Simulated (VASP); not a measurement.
# Which native defect does GePd form most easily?, part 4 of 7

Which native defect is cheapest in GePd, and how does that change with the growth condition? The start is a cell from a database of measured crystal structures.

VASP 6.6.1, plane waves and PAW; the level of theory is named at each step.

So far. Step 5 (Reference Pd): The run ended after 4 ionic steps, 0.002 eV below its first step, once forces and stress met EDIFFG = -0.02. Step 5 (Reference Pd): Energy at zero smearing: -5.97257 eV.

### 6. Relaxing the defect, 31 atoms, defect Pd vacancy

This step: PBEsol; plane waves and PAW (Pd, Ge) (VASP 6.6.1).

System of this step: Ge16Pd15. The cell holds 31 atoms: 15 Pd and 16 Ge. Cell: a = 9.170 Å, b = 9.170 Å, c = 9.170 Å, α = 102.6°, β = 134.4°, γ = 94.8°. It derives from GePd. Nearest the centre at fractional (0.530, 0.403, 0.622): Ge28 at 2.48 Å, Ge22 at 2.53 Å, Ge20 at 2.53 Å, Ge26 at 2.60 Å, Ge24 at 2.60 Å, Ge17 at 2.64 Å, Pd6 at 2.95 Å, Pd4 at 2.95 Å.

The host is treated as a metal, since its gap is under 0.3 eV or closed. The run keeps 2 symmetry operations, which cuts the number of k-points but bars distortions that break them. The atoms relax at the host's fixed cell.

INCAR reads:

```
SYSTEM = Ge16Pd15
PREC = Normal
ENCUT = 300
EDIFF = 1E-05
NELM = 120
ISMEAR = 1
SIGMA = 0.2
LREAL = Auto
ALGO = Fast
GGA = PS
LORBIT = 11
LWAVE = .FALSE.
LCHARG = .TRUE.
KPAR = 4
NCORE = 2
IBRION = 2
NSW = 50
ISIF = 2
EDIFFG = -0.03
POTIM = 0.4
MAXMIX = 40
ISYM = 2
```

POSCAR reads:

```
Ge16Pd15
1.0
   -5.7353034346      3.5540955069      6.2095534371
    5.7353034346     -3.5540955069      6.2095534371
    5.7353034346      3.5540955069     -6.2095534371
Pd Ge
15 16
Direct
    0.0302658300      0.9027106600      0.6224448300
    0.0302658300      0.4027106600      0.1224448300
    0.5302658300      0.9027106600      0.1224448300
    0.4697341700      0.5972893400      0.3775551700
    0.9697341700      0.0972893400      0.3775551700
    0.9697341700      0.5972893400      0.8775551700
    0.4697341700      0.0972893400      0.8775551700
    0.5302658300      0.4078209900      0.1275551700
    0.0302658300      0.9078209900      0.1275551700
    0.0302658300      0.4078209900      0.6275551700
    0.5302658300      0.9078209900      0.6275551700
    0.4697341700      0.5921790100      0.8724448300
    0.9697341700      0.0921790100      0.8724448300
    0.9697341700      0.5921790100      0.3724448300
    0.4697341700      0.0921790100      0.3724448300
    0.8348414800      0.6170934000      0.5322519200
    0.3348414800      0.1170934000      0.5322519200
    0.3348414800      0.6170934000      0.0322519200
    0.8348414800      0.1170934000      0.0322519200
    0.1651585200      0.3829066000      0.4677480800
    0.6651585200      0.8829066000      0.4677480800
    0.6651585200      0.3829066000      0.9677480800
    0.1651585200      0.8829066000      0.9677480800
    0.3348414800      0.3025895600      0.2177480800
    0.8348414800      0.8025895600      0.2177480800
    0.8348414800      0.3025895600      0.7177480800
    0.3348414800      0.8025895600      0.7177480800
    0.6651585200      0.6974104400      0.7822519200
    0.1651585200      0.1974104400      0.7822519200
    0.1651585200      0.6974104400      0.2822519200
    0.6651585200      0.1974104400      0.2822519200
```

KPOINTS reads:

```
Automatic mesh
0
Gamma
4 4 4
0 0 0
```

Potentials, in the order of the species: Pd and Ge (PBE family, release 64).

On the command line:

```
> mpirun -np 8 vasp_std
```

Log:

```text
[banner, memory and clock lines left out]
running    8 mpi-ranks, on    1 nodes
 distrk:  each k-point on    2 cores,    4 groups
 distr:  one band on    2 cores,    1 groups

 POSCAR found type information on POSCAR PdGe
 POSCAR found :  2 types and      31 ions
 [... a notice as in an earlier step ...]

 LDA part: xc-table for (Slater+PW92), standard interpolation
 POSCAR, INCAR and KPOINTS ok, starting setup
 FFT: planning ... GRIDC
 FFT: planning ... GRID_SOFT
 FFT: planning ... GRID
 WAVECAR not read
 entering main loop
       N       E                     dE             d eps       ncg     rms          rms(c)
DAV:   1     0.844937830268E+03    0.84494E+03   -0.70962E+04  6144   0.983E+02
DAV:   2    -0.133361549563E+03   -0.97830E+03   -0.93385E+03  6728   0.245E+02
DAV:   3    -0.187948824692E+03   -0.54587E+02   -0.52997E+02  7144   0.521E+01
DAV:   4    -0.189285703058E+03   -0.13369E+01   -0.13241E+01  7112   0.799E+00
DAV:   5    -0.189326365837E+03   -0.40663E-01   -0.40609E-01  7672   0.129E+00    0.321E+01
RMM:   6    -0.183875099907E+03    0.54513E+01   -0.40814E+01  6144   0.177E+01    0.145E+01
RMM:   7    -0.182759707523E+03    0.11154E+01   -0.45100E+00  6144   0.604E+00    0.793E+00
RMM:   8    -0.182541056984E+03    0.21865E+00   -0.74628E-01  6144   0.185E+00    0.141E+00
RMM:   9    -0.182534124170E+03    0.69328E-02   -0.19181E-01  6206   0.878E-01    0.531E-01
RMM:  10    -0.182536203347E+03   -0.20792E-02   -0.56670E-02  6444   0.474E-01    0.306E-01
RMM:  11    -0.182536470383E+03   -0.26704E-03   -0.13336E-02  6229   0.267E-01    0.116E-01
RMM:  12    -0.182536919180E+03   -0.44880E-03   -0.60098E-03  6844   0.131E-01    0.563E-02
RMM:  13    -0.182536945154E+03   -0.25974E-04   -0.79227E-04  6313   0.633E-02    0.274E-02
RMM:  14    -0.182536962442E+03   -0.17289E-04   -0.25071E-04  6291   0.266E-02    0.155E-02
RMM:  15    -0.182536962629E+03   -0.18676E-06   -0.56897E-05  4691   0.148E-02
   1 F= -.18253696E+03 E0= -.18253862E+03  d E =-.182537E+03
 curvature:   0.00 expect dE= 0.000E+00 dE for cont linesearch  0.000E+00
 trial: gam= 0.00000 g(F)=  0.985E-01 g(S)=  0.000E+00 ort = 0.000E+00 (trialstep = 0.100E+01)
 search vector abs. value=  0.985E-01
 bond charge predicted
       N       E                     dE             d eps       ncg     rms          rms(c)
DAV:   1    -0.182613650115E+03   -0.76688E-01   -0.41057E+00  6528   0.471E+00    0.380E-01
RMM:   2    -0.182621228757E+03   -0.75786E-02   -0.88464E-02  6144   0.791E-01    0.179E-01
RMM:   3    -0.182622618982E+03   -0.13902E-02   -0.13932E-02  6289   0.320E-01    0.131E-01
RMM:   4    -0.182622730576E+03   -0.11159E-03   -0.28383E-03  6332   0.142E-01    0.971E-02
RMM:   5    -0.182622671698E+03    0.58877E-04   -0.85536E-04  6199   0.783E-02    0.349E-02
RMM:   6    -0.182622653812E+03    0.17886E-04   -0.23640E-04  6252   0.391E-02    0.117E-02
RMM:   7    -0.182622658016E+03   -0.42041E-05   -0.81393E-05  5530   0.180E-02
   2 F= -.18262266E+03 E0= -.18262411E+03  d E =-.856954E-01
[... from here on, the cycles between the ionic steps are left out ...]
   3 F= -.18272334E+03 E0= -.18272468E+03  d E =-.186374E+00
   4 F= -.18272738E+03 E0= -.18272879E+03  d E =-.190414E+00
   5 F= -.18275651E+03 E0= -.18275820E+03  d E =-.291293E-01
   6 F= -.18276726E+03 E0= -.18276931E+03  d E =-.398782E-01
   7 F= -.18278018E+03 E0= -.18278247E+03  d E =-.129298E-01
   8 F= -.18278375E+03 E0= -.18278625E+03  d E =-.164921E-01
   9 F= -.18278386E+03 E0= -.18278633E+03  d E =-.166083E-01
  10 F= -.18278386E+03 E0= -.18278634E+03  d E =-.166089E-01
  11 F= -.18278388E+03 E0= -.18278635E+03  d E =-.166204E-01
  12 F= -.18279025E+03 E0= -.18279273E+03  d E =-.637196E-02
  13 F= -.18279210E+03 E0= -.18279458E+03  d E =-.822186E-02
  14 F= -.18279561E+03 E0= -.18279801E+03  d E =-.351391E-02
  15 F= -.18279576E+03 E0= -.18279814E+03  d E =-.366383E-02
  16 F= -.18279575E+03 E0= -.18279813E+03  d E =-.364809E-02
  17 F= -.18279576E+03 E0= -.18279814E+03  d E =-.366038E-02
 curvature:  -0.23 expect dE=-0.152E-03 dE for cont linesearch -0.244E-09
 trial: gam= 0.22165 g(F)=  0.652E-03 g(S)=  0.000E+00 ort = 0.208E-05 (trialstep = 0.281E+01)
 search vector abs. value=  0.856E-03
 bond charge predicted
       N       E                     dE             d eps       ncg     rms          rms(c)
DAV:   1    -0.182795943936E+03   -0.18939E-03   -0.77741E-01  6176   0.206E+00    0.886E-02
RMM:   2    -0.182796866602E+03   -0.92267E-03   -0.94086E-03  6144   0.305E-01    0.638E-02
RMM:   3    -0.182796956599E+03   -0.89998E-04   -0.14617E-03  6229   0.114E-01    0.472E-02
RMM:   4    -0.182796974229E+03   -0.17629E-04   -0.27541E-04  6263   0.454E-02    0.452E-02
RMM:   5    -0.182796970709E+03    0.35193E-05   -0.13789E-04  6143   0.305E-02    0.383E-02
RMM:   6    -0.182796968950E+03    0.17594E-05   -0.27727E-05  3774   0.141E-02
  18 F= -.18279697E+03 E0= -.18279930E+03  d E =-.121110E-02
 trial-energy change:   -0.001211  1 .order   -0.001057   -0.001835   -0.000279
 step:   3.1145(harm=  3.3148)  dis= 0.00533  next Energy=  -182.796984 (dE=-0.123E-02)
 reached required accuracy - stopping structural energy minimisation
```

Elapsed: 11 min, on 8 MPI ranks of Intel Xeon 6975P-C (Granite Rapids), shared host; peak memory 3 GiB.

OUTCAR, selected parts (step 6):

```text
   k-points           NKPTS =     24   k-points in BZ     NKDIM =     24   number of bands    NBANDS=    128

   NELECT =     214.0000    total number of electrons

 E-fermi :   7.7540

 k-point     1 :       0.0000    0.0000    0.0000
  band No.  band energies     occupation
    ...
    103       6.4869      2.00000
    104       6.5821      2.00000
    105       7.4608      2.05831
    106       7.6272      1.86900
    107       7.7917      0.68666
    108       7.9810     -0.06814
    109       8.2529     -0.00237
    110       8.3251     -0.00041
    111       8.3408     -0.00027
    112       8.3674     -0.00013
    ...

  Total       -4.5106188     -6.3822390     -2.8488098      0.0000000      0.0000000     -0.0808905
  in kB      -14.2738411    -20.1965779     -9.0150510      0.0000000      0.0000000     -0.2559777
  external PRESSURE =     -14.4951567 kB  Pullay stress =       0.0000000 kB

 POSITION                                       TOTAL-FORCE (eV/Angst)
 -----------------------------------------------------------------------------------
      8.56175     -0.88852      1.89935        -0.003125      0.000000     -0.007411
      2.85635     -0.88852      1.89529        -0.005201     -0.000000      0.011069
      2.84683     -0.88852      8.13242        -0.005607     -0.000000      0.005370
      2.89734      0.87465      4.28483         0.003894     -0.001842     -0.002592
     -2.83173      4.52917      4.25903        -0.004979     -0.001059     -0.002815
      2.89734      4.45650      4.28483         0.003894      0.001842     -0.002592
      2.90357      4.35607     -1.95052        -0.004979      0.001059     -0.002815
      0.00496      0.88963      5.04756        -0.002493     -0.008884      0.009220
      5.77273     -2.68558      5.02449         0.007086      0.000975      0.005827
      5.74026      0.88742     -1.16200        -0.002493      0.008884      0.009220
      5.77273      0.90853      5.02449         0.007086     -0.000975      0.005827
      5.70678      2.66557      1.21072        -0.004269      0.000000     -0.000683
     -0.00038      6.21967      1.15143        -0.005002      0.000000     -0.013561
     -0.05555      2.66557      7.36583         0.006182      0.000000     -0.000408
     -0.02023      2.66557      1.22076        -0.008078     -0.000000     -0.002101
      1.79454      2.66557      5.69751         0.008170      0.000000     -0.005410
      1.86738      2.66557     -0.33912         0.010047     -0.000000      0.009674
      1.79762     -0.88852      5.72231         0.000133     -0.000000     -0.001087
     -3.88845      2.66557      5.64410         0.000703      0.000000      0.007299
      3.87899      1.01202      0.56081        -0.001196      0.002253     -0.003373
      3.93745      0.89197      6.70144        -0.003793     -0.014471     -0.001079
      3.87899      4.31913      0.56081        -0.001196     -0.002253     -0.003373
      9.67275      0.88508      0.49189        -0.003793      0.014471     -0.001079
      1.11635      0.90830      2.57481         0.003414      0.003205     -0.003174
[...]
-----------------------------------------------------------------------------------
    total drift:                               -0.006465     -0.000134      0.050528

  FREE ENERGIE OF THE ION-ELECTRON SYSTEM (eV)
  ---------------------------------------------------
  free  energy   TOTEN  =      -182.7969689500 eV

  energy  without entropy=     -182.8039503948  energy(sigma->0) =     -182.79929610

[... 5 parts as in an earlier step ...]

[... 12 further parts left out ...]
```

The run keeps the 2 symmetry operations of its start, so it cannot find a distortion of lower symmetry.

The steps of the relaxation:

```csv
step,energy less that of the first step (eV),largest force (eV/Å)
1,0.0000,0.7495
2,-0.0857,0.5529
3,-0.1864,0.3050
4,-0.1904,0.3443
5,-0.2195,0.1860
6,-0.2303,0.1837
7,-0.2432,0.1127
8,-0.2468,0.1161
9,-0.2469,0.1019
10,-0.2469,0.1095
11,-0.2469,0.1011
12,-0.2533,0.0723
13,-0.2551,0.0683
14,-0.2586,0.0370
15,-0.2588,0.0454
16,-0.2588,0.0430
17,-0.2588,0.0440
18,-0.2600,0.0242
```

The atoms that moved most (Å):

```csv
atom,dx,dy,dz,length
Ge17,0.064,0.000,0.160,0.172
Ge22,-0.053,-0.123,0.062,0.148
Ge20,-0.053,0.123,0.062,0.148
Ge28,-0.117,0.000,-0.089,0.147
Pd5,0.007,0.087,-0.022,0.090
Pd7,0.007,-0.087,-0.022,0.090
Ge29,0.062,0.000,-0.055,0.083
Ge19,0.043,0.000,-0.067,0.079
```

The relaxed structure:

```xyz
31
Lattice="-5.7353 3.5541 6.2096 5.7353 -3.5541 6.2096 5.7353 3.5541 -6.2096" Properties=species:S:1:pos:R:3 pbc="T T T"
Pd    8.5617   -0.8885    1.8993
Pd    2.8564   -0.8885    1.8953
Pd    2.8468   -0.8885    8.1324
Pd    2.8973    0.8746    4.2848
Pd   -2.8317    4.5292    4.2590
Pd    2.8973    4.4565    4.2848
Pd    2.9036    4.3561   -1.9505
Pd    0.0050    0.8896    5.0476
Pd    5.7727   -2.6856    5.0245
Pd    5.7403    0.8874   -1.1620
Pd    5.7727    0.9085    5.0245
Pd    5.7068    2.6656    1.2107
Pd   -0.0004    6.2197    1.1514
Pd   -0.0556    2.6656    7.3658
Pd   -0.0202    2.6656    1.2208
Ge    1.7945    2.6656    5.6975
Ge    1.8674    2.6656   -0.3391
Ge    1.7976   -0.8885    5.7223
Ge   -3.8885    2.6656    5.6441
Ge    3.8790    1.0120    0.5608
Ge    3.9375    0.8920    6.7014
Ge    3.8790    4.3191    0.5608
Ge    9.6728    0.8851    0.4919
Ge    1.1163    0.9083    2.5748
Ge    1.0518    0.9039    8.8254
Ge    1.1163    4.4228    2.5748
Ge    6.7871    0.8732    2.6158
Ge    4.5548    2.6656    3.5142
Ge    4.7338    2.6656   -2.6610
Ge    4.6817   -0.8885    3.5971
Ge   -1.1073    2.6656    3.6551
```

This step gave:

```
electronic cycles       : 122
electrons               : 214
free energy (TOTEN)     : -182.7970 eV
energy at zero smearing : -182.7993 eV
Fermi energy            : 7.754 eV
```

Valence density in the ac plane at fractional y = 0.403, through the centre, with atoms of Pd and Ge within 0.45 Å of it. It is the smooth field of the valence electrons, not physical close to the nuclei.

Ten steps, logarithmic in the rise over the least value, from '_' (0.0 e/Å³) to '@' (5.3 e/Å³), each cell a mean:
```
--::....__....::--====++==--====--__::====--====++==
--::........::::::----------==--::::====------------
--::......::::::::::::::----====--==----::::----==--
--::::::::--::::::..::::----======--::::::----======
--::--====--::::....::::--------::::....::--======--
--==++**++==::::::::::::::::::::......::--========--
++##%%##**==::::::::::::::....______..::--======----
%%@@@@%%++----------::::....______..::----------==++
@@@@@@##==----====--::....________..::::--------++%%
@@@@##++==========--::..__________....::::::--==##@@
%%##++====----====--..____________........::--**##%%
**======--__::==--::..________________....::==**####
----==--..::----::..............____....::--====++==
----==----====--::....::::::::........::::::--------
----========--::::::--------::......::::::::::::::::
----======--::::::--======--::::::::--::::::..::::::
----======--------========------====--::::....::::::
--==++**++==----========----==++**++==--::::::::::::
++##%%##**==--========----++##%%##**==::::::::::::--
%%@@@@##++==----------==++%%@@@@%%++--::::::::----**
@@@@%%**==------------++%%@@@@@@##==----------==++%%
@@@@##==--::::::::--==##@@@@@@##++==--========++##@@
%%##==::........::--++##%%%%##++==============**##%%
++==::....__....::==++####**======------======**##**
```
Columns run along a (9.2 Å), rows up along c (9.2 Å). Atoms in or near the plane, at fractional coordinates: Pd at (0.03, 0.12), Pd at (0.53, 0.13), Pd at (0.03, 0.63), Ge at (0.19, 0.48), Ge at (0.65, 0.95).

The run ended after 18 ionic steps, 0.260 eV below its first step, once the forces on the free atoms met EDIFFG = -0.03.

The 6 first neighbours (Ge) lie 2.56 Å from the site on average (2.48 to 2.64) in the perfect crystal and 2.44 Å on average after the relaxation (-4.7 %, spread from 2.34 to 2.54 Å).

### 7. Energies of this defect, 31 atoms, defect vacancy, element Pd

This step: point defect, PBEsol; plane waves and PAW (VASP 6.6.1).

No new run; the numbers come from the runs before.

Numbers from this step:

```yaml
formation_energy_of_the_neutral_defect: 1.705 eV
host_formation_enthalpy: -0.5213 eV/atom
```

Formation energy:

```csv
formation energy (eV),largest move (Å)
1.705,0.1718
```

E_f is E(defect cell) less E(perfect cell), corrected for the atoms exchanged with their references.

References, in eV an atom: Ge -4.890 (crystal Fd-3m) and Pd -5.973 (crystal Fm-3m). They were run at the supercell's cutoff and functional, without U, and count both elements from their own phases.

The formation energy is 1.705 eV, and the largest move of an atom 0.17 Å.

(Continued in part 5 of 7.)

[Lines on the potential files, build, host, timing and source positions are cut from VASP's logs without a mark.]

[Logs are printed without paths, hosts, clocks, repeated set-up lines and the standing remarks that a program may print on its own settings, such as how far it seeks lower states.]

[Hosts, paths, dates, database ids (printed as entryN), source tags and the programs' standing remarks are cut or masked in the printed files.]

[In band tables of VASP the shares of atoms and orbitals are scaled to a sum of 1 inside the atoms' spheres.]

[Runs that stopped without an error message from VASP are left out.]
